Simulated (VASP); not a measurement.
# K3Rb (Fm-3m) in VASP: further runs

Runs on K3Rb. Level: PBEsol. Tasks: single point, relaxation of cell and atoms.

Program: VASP 6.6.1. These are calculated values, not measurements. Logs are shortened: lines on timing, memory, paths and dates and some standing lists are left out, and cuts for length are marked.

## (1) The cell of the first run

The structure is cubic, space group Fm-3m (No. 225). Conventional cell: a = 10.610 Å, b = 10.610 Å, c = 10.610 Å, α = 90.00°, β = 90.00°, γ = 90.00°.

## (2) Single point, PBEsol

INCAR

```
  PREC = Accurate
  ENCUT = 520
  EDIFF = 1E-6
  ISMEAR = 0
  SIGMA = 0.1
  LREAL = F
  LASPH = T
  NELM = 100
  ALGO = Normal
  ISIF = 2
  LWAVE = F
  LCHARG = T
  GGA = PS
  LELF = T
  LVHAR = T
  NBANDS = 26
```

KPOINTS

```
Automatic mesh
0
Gamma
  4 4 4
```

POSCAR

```
K3Rb
1.0
    0.0000000000      5.3050476109      5.3050476109
    5.3050476109      0.0000000000      5.3050476109
    5.3050476109      5.3050476109      0.0000000000
Rb K
1 3
Direct
    0.0000000000      0.0000000000      0.0000000000
    0.5000000000      0.5000000000      0.5000000000
    0.2500000000      0.2500000000      0.2500000000
    0.7500000000      0.7500000000      0.7500000000
```

Potentials or basis: VASP PAW PBE potentials, release 64 (Rb_sv, K_sv).

Run with:

```
> cat potpaw_PBE.64/Rb_sv/POTCAR potpaw_PBE.64/K_sv/POTCAR > POTCAR
> mpirun -np 1 vasp_std > vasp.out
```

OUTCAR:

```text
PREC = Accurate
   ENCUT = 520
   EDIFF = 1E-6
   ISMEAR = 0
   LREAL = F
   LASPH = T
   NELM = 100
   ISIF = 2
   GGA = PS

 ion  position               nearest neighbor table
   1  0.000  0.000  0.000-   4 4.59   4 4.59   4 4.59   3 4.59   4 4.59   3 4.59   3 4.59   3 4.59

   2  0.500  0.500  0.500-
   3  0.250  0.250  0.250-   1 4.59   1 4.59   1 4.59   1 4.59
   4  0.750  0.750  0.750-   1 4.59   1 4.59   1 4.59   1 4.59

  LATTYP: Found a face centered cubic cell.
 ALAT       =    10.6100952218

  Lattice vectors:

 A1 = (   0.0000000000,   5.3050476109,   5.3050476109)
 A2 = (   5.3050476109,   0.0000000000,   5.3050476109)
 A3 = (   5.3050476109,   5.3050476109,   0.0000000000)

Analysis of symmetry for initial positions (statically):
=====================================================================
 Subroutine PRICEL returns:
 Original cell was already a primitive cell.

 Routine SETGRP: Setting up the symmetry group for a
 face centered cubic supercell.

 Subroutine GETGRP returns: Found 48 space group operations
 (whereof 48 operations were pure point group operations)
 out of a pool of 48 trial point group operations.

The static configuration has the point symmetry O_h .

Analysis of symmetry for dynamics (positions and initial velocities):
=====================================================================
 Subroutine PRICEL returns:
 Original cell was already a primitive cell.

 Routine SETGRP: Setting up the symmetry group for a
 face centered cubic supercell.

 Subroutine GETGRP returns: Found 48 space group operations
 (whereof 48 operations were pure point group operations)
 out of a pool of 48 trial point group operations.

The dynamic configuration has the point symmetry O_h .

 Subroutine INISYM returns: Found 48 space group operations
 (whereof 48 operations are pure point group operations),
 and found     1 'primitive' translations

----------------------------------------------------------------------------------------

                                     Primitive cell

  volume of cell :     298.6055

  direct lattice vectors                    reciprocal lattice vectors
[... 69 lines left out ...]
   LNONCOLLINEAR =      F non collinear calculations
   LSORBIT =      F    spin-orbit coupling
   LASPH  =      T    aspherical Exc in radial PAW
   ENCUT  =  520.0 eV  38.22 Ry    6.18 a.u.  13.95 13.95 13.95*2*pi/ulx,y,z
   NELM   =    100;   NELMIN=  2; NELMDL= -5     # of ELM steps
   EDIFF  = 0.1E-05   stopping-criterion for ELM
   LREAL  =      F    real-space projection
   EDIFFG = 0.1E-04   stopping-criterion for IOM
   NSW    =      0    number of steps for IOM
   IBRION =     -1    ionic relax: 0-MD 1-quasi-New 2-CG
   NFREE  =      0    steps in history (QN), initial steepest desc. (CG)
   ISIF   =      2    stress and relaxation
   ISYM   =      2    0-nonsym 1-usesym 2-fastsym
   POTIM  = 0.5000    time-step for ionic-motion
   TEBEG  =    0.0;   TEEND  =   0.0 temperature during run
   PSTRESS=    0.0 pullay stress
   NELECT =      36.0000    total number of electrons
   NUPDOWN=      -1.0000    fix difference up-down
   EMIN   =  10.00;   EMAX   =-10.00  energy-range for DOS
   EFERMI =   0.00;   METHOD = LEGACY
   ISMEAR =     0;   SIGMA  =   0.10  broadening in eV -4-tet -1-fermi 0-gaus
   EFERMI_NEDOS =   21; number of points for ismear=-14 and -15
   IALGO  =     38    algorithm
   IMIX   =      4    mixing-type and parameters
     AMIX     =   0.40;   BMIX     =  1.00
     AMIX_MAG =   1.60;   BMIX_MAG =  1.00
  volume/ion in A,a.u.               =      74.65       503.77
  Fermi-wavevector in a.u.,A,eV,Ry     =   0.808741  1.528300  8.899064  0.654063
  Thomas-Fermi vector in A             =   1.917603
   LORBIT       =      0    0 simple, 1 ext, 2 COOP (PROOUT), +10 PAW based schemes
   GGA     = PS    functional components
   LHFCALC =     F    Hartree Fock is set to
   AEXX    =    0.0000 exact exchange contribution
   IVDW    =     0    specifies the selected vdW correction
   LEPSILON=     F    determine dielectric tensor
   LRPA    =     F    only Hartree local field effects (RPA)
 non-spin polarized calculation
 Gauss-broadening in eV      SIGMA  =   0.10
  energy-cutoff  :      520.00
  volume of cell :      298.61
 maximum number of plane-waves:      8080
   NGX = 27   NGY = 27   NGZ = 27

 number of electron      36.0000005 magnetization

 Free energy of the ion-electron system (eV)
  ---------------------------------------------------
  ext. energy  EPLUGINS =         0.00000000
  ---------------------------------------------------
  free energy    TOTEN  =        -4.42157459 eV

  energy without entropy =       -4.40112658  energy(sigma->0) =       -4.41135058

 E-fermi :  -0.0522     XC(G=0):  -5.7551

 val. band max:       -0.0634844352   @ k =  -0.2500   0.2500   0.0000
 cond. band min:       0.1438498394   @ k =   0.5000   0.2500   0.0000
 fundamental gap:      0.2073342747
 Fermi energy:        -0.0521688556

 k-point     1 :       0.0000    0.0000    0.0000
  band No.  band energies     occupation
      1     -32.0576      2.00000
      2     -32.0568      2.00000
      3     -32.0166      2.00000
      4     -28.7758      2.00000
      5     -15.6051      2.00000
      6     -15.6051      2.00000
[... 221 lines left out ...]
     25       3.0105      0.00000
     26       3.1971      0.00000

------------------------ aborting loop because EDIFF is reached ----------------------------------------

  FORCE on cell =-STRESS in cart. coord.  units (eV):
  Direction    XX          YY          ZZ          XY          YZ          ZX
  --------------------------------------------------------------------------------------
  -------------------------------------------------------------------------------------
  Total       -0.0075196     -0.0075196     -0.0075196      0.0000000      0.0000000      0.0000000
  in kB       -0.0403469     -0.0403469     -0.0403469      0.0000000      0.0000000      0.0000000
  external PRESSURE =      -0.0403469 kB  Pullay stress =       0.0000000 kB

 VOLUME and BASIS-vectors are now :
 -----------------------------------------------------------------------------
  energy-cutoff  :      520.00
  volume of cell :      298.61
      direct lattice vectors                 reciprocal lattice vectors
     0.000000000  5.305047611  5.305047611    -0.094249861  0.094249861  0.094249861
     5.305047611  0.000000000  5.305047611     0.094249861 -0.094249861  0.094249861
     5.305047611  5.305047611  0.000000000     0.094249861  0.094249861 -0.094249861

 POSITION                                       TOTAL-FORCE (eV/Angst)
 -----------------------------------------------------------------------------------
      0.00000      0.00000      0.00000        -0.000000     -0.000000     -0.000000
      5.30505      5.30505      5.30505        -0.000000     -0.000000     -0.000000
      2.65252      2.65252      2.65252        -0.000000     -0.000000     -0.000000
      7.95757      7.95757      7.95757         0.000000      0.000000      0.000000
 -----------------------------------------------------------------------------------
    total drift:                                0.000000      0.000000      0.000000

  FREE ENERGIE OF THE ION-ELECTRON SYSTEM (eV)
  ---------------------------------------------------
  free  energy   TOTEN  =        -4.4215745893 eV

  energy  without entropy=       -4.4011265785  energy(sigma->0) =       -4.41135058
```

OSZICAR:

```text
N       E                     dE             d eps       ncg     rms          rms(c)
DAV:   1     0.261324905972E+03    0.26132E+03   -0.14583E+04   416   0.111E+03
DAV:   2     0.187783002265E+02   -0.24255E+03   -0.23836E+03   526   0.298E+02
DAV:   3    -0.344318019822E+01   -0.22221E+02   -0.22004E+02   646   0.707E+01
DAV:   4    -0.437332094970E+01   -0.93014E+00   -0.92790E+00   550   0.146E+01
DAV:   5    -0.442879912649E+01   -0.55478E-01   -0.55467E-01   640   0.260E+00    0.362E+00
DAV:   6    -0.442269494869E+01    0.61042E-02   -0.19351E-02   540   0.736E-01    0.230E+00
DAV:   7    -0.442137569055E+01    0.13193E-02   -0.23117E-02   542   0.743E-01    0.168E-01
DAV:   8    -0.442152678665E+01   -0.15110E-03   -0.28401E-03   548   0.330E-01    0.707E-02
DAV:   9    -0.442156293120E+01   -0.36145E-04   -0.12211E-04   648   0.562E-02    0.363E-02
DAV:  10    -0.442157608257E+01   -0.13151E-04   -0.37556E-05   546   0.312E-02    0.915E-03
DAV:  11    -0.442157473810E+01    0.13445E-05   -0.16709E-06   392   0.633E-03    0.454E-03
DAV:  12    -0.442157458933E+01    0.14877E-06   -0.26293E-07   278   0.434E-03
   1 F= -.44215746E+01 E0= -.44113506E+01  d E =-.204480E-01
```

It took 44 s on 1 thread of Intel Xeon 6975P-C (Granite Rapids), shared host; peak memory 0.43 GiB.

Results:

- Free energy: -4.4216 eV
- Pressure: 0.0 GPa
- Band gap on the k mesh: zero (bands 18 and 19 overlap by 1.67 eV)

Caveat: the PAW data sets were made with another functional, which shifts forces and pressure a little.

## (3) Relaxation of cell and atoms, PBEsol

INCAR

```
PREC = Accurate
ENCUT = 600
EDIFF = 1E-6
ISMEAR = 0
SIGMA = 0.1
LREAL = False
LASPH = True
NELM = 60
ALGO = Normal
ISIF = 3
LWAVE = False
LCHARG = False
GGA = PS
IBRION = 2
NSW = 80
EDIFFG = -0.03
```

KPOINTS

```
regular mesh
0
Gamma
  4 4 4
```

POSCAR is that of step 2.

Potentials or basis: VASP PAW PBE potentials, release 64 (Rb_sv, K_sv).

Run with:

```
> cat potpaw_PBE.64/Rb_sv/POTCAR potpaw_PBE.64/K_sv/POTCAR > POTCAR
> mpirun -np 1 vasp_std > vasp.out
```

Run time: 42 s. Hardware: 1 thread of Intel Xeon 6975P-C (Granite Rapids), shared host; peak memory 0.49 GiB.

It converged, with:

```
Free energy             : -4.4216 eV
Pressure after relaxing : 0.0 GPa
Band gap on the k mesh  : zero (bands 18 and 19 overlap by 1.67 eV)
```

Final structure:
```
CELL_PARAMETERS angstrom
0.00000 5.30505 5.30505
5.30505 0.00000 5.30505
5.30505 5.30505 0.00000
ATOMIC_POSITIONS crystal
Rb 0.00000 0.00000 0.00000
K 0.50000 0.50000 0.50000
K 0.25000 0.25000 0.25000
K 0.75000 0.75000 0.75000
```

Levels at points of the mesh, in eV from the Fermi level:
| k point | band 15 | band 16 | band 17 | band 18 | band 19 | band 20 | band 21 | band 22 |
| --- | --- | --- | --- | --- | --- | --- | --- | --- |
| (0.00, 0.00, 0.00) | -12.82 | -12.82 | -2.16 | 1.32 | 1.32 | 1.32 | 1.54 | 1.56 |
| (0.50, 0.00, 0.00) | -12.82 | -12.82 | -1.04 | -1.01 | 1.12 | 1.12 | 1.34 | 1.34 |
| (0.50, 0.50, 0.00) | -12.82 | -12.82 | -0.70 | -0.65 | 0.33 | 0.45 | 0.75 | 0.75 |

Caveat: the relaxation stopped at its first step, so nothing moved; the PAW data sets were made with another functional, which shifts forces and pressure a little.

## (4) Single point, PBEsol

INCAR

```
SYSTEM = K3Rb
  ALGO = Normal
  EDIFF = 1E-6
  ENCUT = 500
  GGA = PS
  GGA_COMPAT = .FALSE.
  ISIF = 2
  ISMEAR = 0
  LASPH = .TRUE.
  LCHARG = .TRUE.
  LELF = .TRUE.
  LREAL = .FALSE.
  LVHAR = .TRUE.
  LWAVE = .FALSE.
  NBANDS = 26
  NELM = 120
  PREC = Accurate
  SIGMA = 0.1
```

KPOINTS

```
k-points
0
G
  4 4 4
  0 0 0
```

POSCAR is that of step 3.

Run with:

```
> cat potpaw_PBE.64/Rb_sv/POTCAR potpaw_PBE.64/K_sv/POTCAR > POTCAR
> mpirun -np 1 vasp_std > vasp.out
```

It took 2.5 min on 1 thread of Intel Xeon Platinum 8259CL at 2.50GHz (Skylake/Cascade Lake), shared host; peak memory 0.41 GiB.

The run converged. Its results:

| Property | Result |
| --- | --- |
| Free energy | -4.4215 eV |
| Pressure | 0.0 GPa |
| Band gap on the k mesh | zero (bands 18 and 19 overlap by 1.67 eV) |

Levels at points of the mesh, in eV from the Fermi level:
| k point | band 16 | band 17 | band 18 | band 19 | band 20 | band 21 |
| --- | --- | --- | --- | --- | --- | --- |
| (0.00, 0.00, 0.00) | -12.82 | -2.16 | 1.32 | 1.32 | 1.32 | 1.54 |
| (0.50, 0.00, 0.00) | -12.82 | -1.04 | -1.01 | 1.12 | 1.12 | 1.34 |
| (0.50, 0.50, 0.00) | -12.82 | -0.70 | -0.65 | 0.33 | 0.45 | 0.75 |

Caveat: the PAW data sets were made with another functional, which shifts forces and pressure a little.

## (5) Relaxation of cell and atoms, PBEsol

This run uses another cell than the first one, of 72.35 Å³/atom.

INCAR

```
  PREC = Accurate
  ENCUT = 500
  EDIFF = 1E-7
  ISMEAR = 0
  SIGMA = 0.1
  LREAL = F
  LASPH = T
  NELM = 120
  ALGO = Normal
  ISIF = 3
  LWAVE = F
  LCHARG = F
  GGA = PS
  IBRION = 2
  NSW = 80
  EDIFFG = -0.03
  GGA_COMPAT = F
  NELMIN = 4
```

KPOINTS

```
Automatic mesh
0
Gamma
  4 4 4
```

POSCAR

```
K3Rb
1.0
    0.0000000000      5.2500000000      5.2500000000
    5.2500000000      0.0000000000      5.2500000000
    5.2500000000      5.2500000000      0.0000000000
Rb K
1 3
Direct
    0.0000000000      0.0000000000      0.0000000000
    0.5000000000      0.5000000000      0.5000000000
    0.2500000000      0.2500000000      0.2500000000
    0.7500000000      0.7500000000      0.7500000000
```

Run with:

```
> cat potpaw_PBE.64/Rb_sv/POTCAR potpaw_PBE.64/K_sv/POTCAR > POTCAR
> mpirun -np 1 vasp_std > vasp.out
```

Wall time 4 min (1 thread of Intel Xeon Platinum 8259CL at 2.50GHz (Skylake/Cascade Lake), shared host); peak memory 0.43 GiB.

Results (log left out):

- Free energy: -4.4208 eV
- Relaxed volume: 74.51 Å³/atom
- Relaxed cell: a = 7.498 Å, b = 7.498 Å, c = 7.498 Å, α = 60.00°, β = 60.00°, γ = 60.00°
- Space group after relaxing (to 0.1 Å): Fm-3m (No. 225)
- Energy gained by relaxing: 0.8 meV/atom
- Ionic steps: 3
- Pressure after relaxing: 0.0 GPa
- Band gap on the k mesh: zero (bands 18 and 19 overlap by 1.67 eV)

The path:
| step | energy change (eV) | largest force (eV/Å) | pressure (GPa) | volume (Å³) |
| --- | --- | --- | --- | --- |
| 1 | 0.0000 | 0.0000 | 0.11 | 289.41 |
| 2 | -0.0013 | 0.0000 | 0.08 | 291.55 |
| 3 | -0.0031 | 0.0000 | 0.00 | 298.04 |

Final structure:
```
Rb K
1.0
     0.00000    5.30169    5.30169
     5.30169    0.00000    5.30169
     5.30169    5.30169    0.00000
Rb K
1 3
Direct
  0.00000 0.00000 0.00000
  0.50000 0.50000 0.50000
  0.25000 0.25000 0.25000
  0.75000 0.75000 0.75000
```

Levels at points of the mesh, in eV from the Fermi level:
| k point | band 15 | band 16 | band 17 | band 18 | band 19 | band 20 | band 21 | band 22 |
| --- | --- | --- | --- | --- | --- | --- | --- | --- |
| (0.00, 0.00, 0.00) | -12.82 | -12.82 | -2.16 | 1.32 | 1.32 | 1.32 | 1.54 | 1.54 |
| (0.50, 0.00, 0.00) | -12.82 | -12.82 | -1.04 | -1.01 | 1.12 | 1.12 | 1.35 | 1.35 |
| (0.50, 0.50, 0.00) | -12.82 | -12.82 | -0.70 | -0.65 | 0.33 | 0.45 | 0.75 | 0.75 |

Caveat: the PAW data sets were made with another functional, which shifts forces and pressure a little.

## (6) Overview

```csv
task,cell,cutoff (eV),gap on the mesh (eV),pressure (GPa)
single point,"a = 7.502 Å, angles 60.0°, 4 atoms",520,none,0.0
relaxation of cell and atoms,"relaxed from a = 7.502 Å, angles 60.0°, 4 atoms",600,none,0.0
single point,"a = 7.502 Å, angles 60.0°, 4 atoms",500,none,0.0
relaxation of cell and atoms,"relaxed from a = 7.425 Å, angles 60.0°, 4 atoms",500,none,0.0
```

Alike in all rows: level PBEsol; potentials or basis VASP PAW PBE potentials, release 64 (Rb_sv, K_sv); no spin polarisation; k mesh 4 × 4 × 4; smearing gaussian 0.1 eV.

Caveats: the PAW data sets were made with another functional, which shifts forces and pressure a little; the relaxation stopped at its first step, so nothing moved (at least some runs).

Total energies depend on the potentials used, so only differences within one code and one set of settings carry meaning.
